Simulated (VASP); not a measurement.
A 71-atom supercell of GaN (wurtzite) holds Ge on the Ga site with a neighbouring N vacancy in charge state -1. It is relaxed twice with PBE, with the total moment held at 1 and at 3 μB, and the energies are then computed at these fixed geometries, without further relaxation. The numbers are results of HSE06 screened hybrid, VASP's PBE PAW potentials (set 64) (plane waves; VASP), not measurements. Numerical set-up: PREC = Normal, LREAL = Auto, ISYM = 0, NELECT = 285.0, EDIFF = 1E-5, 400 eV cut-off, 1×1×1 Γ-centred mesh, Gaussian smearing of 0.050 eV, potentials Ga N Ge.

The cell is charged, with a uniform compensating background. The supercell is sampled at Γ alone, which is coarse: total energies, pressure and levels can be off, energies of defects by several tenths of an eV.

### Question
Which spin state lies lower, and by how much?

### Answer
The state with 1 μB lies lower, by 0.31 eV.

The cell is a supercell with a defect, built from GaN (wurtzite). The cell's shape comes from a PBE relaxation.
